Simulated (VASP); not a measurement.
Data:

```
CELL_PARAMETERS angstrom
      0.00000     2.40822     2.40822
      2.40822     0.00000     2.40822
      2.40822     2.40822     0.00000
ATOMIC_POSITIONS crystal
  B  0.00000 0.00000 0.00000
  As 0.25000 0.25000 0.25000
```

Calculation: PBE GGA, VASP's PBE PAW potentials (set 64) (plane waves; VASP). Numerical set-up: 600 eV cut-off, 10×10×10 Γ-centred mesh, Gaussian smearing of 0.050 eV, potentials B As.

Each row applies one change to this cell, which was relaxed at other settings and keeps the small stress of the first row; at a fixed cut-off the stress holds a Pulay part, so it need not integrate to ΔE exactly. The atoms keep their fractional coordinates in every row, so the shear rows are clamped-ion values, without the internal relaxation that would soften them. Stress is in GPa, positive when the cell is compressed; gaps are those on the k-mesh, and 0.00 means metallic.

```
change                                    ΔE (meV/atom)     σxx     σyy     σzz  largest shear component, with its sign (GPa)  gap (eV)
----------------------------------------  -------------  ------  ------  ------  --------------------------------------------  --------
none                                                0.0    0.00    0.00    0.00                                          0.00      1.20
isotropic strain of -0.5 %                          1.3    2.04    2.04    2.04                                          0.00      1.19
shear strain γ_xy = -1.5 %                          1.6    0.05    0.05    0.02                                          2.40      1.17
uniaxial strain of -1.0 % along z                   1.2    0.68    0.68    2.69                                          0.00      1.04
biaxial strain of +2.0 % in the xz plane            [?]     [?]     [?]     [?]                                           [?]       [?]
shear strain γ_yz = -1.5 %                          1.6    0.02    0.05    0.05                                          2.40      1.17
isotropic strain of -1.0 %                          [?]     [?]     [?]     [?]                                           [?]       [?]
isotropic strain of +4.0 %                         72.8  -12.11  -12.11  -12.11                                          0.00      1.31
```

### Question
What belongs in the gaps?

### Answer

- isotropic strain of -1.0 %, ΔE (meV/atom): 5.4
- isotropic strain of -1.0 %, σxx: 4.23
- isotropic strain of -1.0 %, σyy: 4.23
- isotropic strain of -1.0 %, σzz: 4.23
- isotropic strain of -1.0 %, largest shear component, with its sign (GPa): 0.00
- isotropic strain of -1.0 %, gap (eV): 1.17
- biaxial strain of +2.0 % in the xz plane, ΔE (meV/atom): 10.9
- biaxial strain of +2.0 % in the xz plane, σxx: -6.06
- biaxial strain of +2.0 % in the xz plane, σyy: -2.32
- biaxial strain of +2.0 % in the xz plane, σzz: -6.06
- biaxial strain of +2.0 % in the xz plane, largest shear component, with its sign (GPa): 0.00
- biaxial strain of +2.0 % in the xz plane, gap (eV): 0.96

Failed runs are left out, and for metals the shear rows, which the mesh's noise covers.

The compound is BAs in the zinc blende structure.
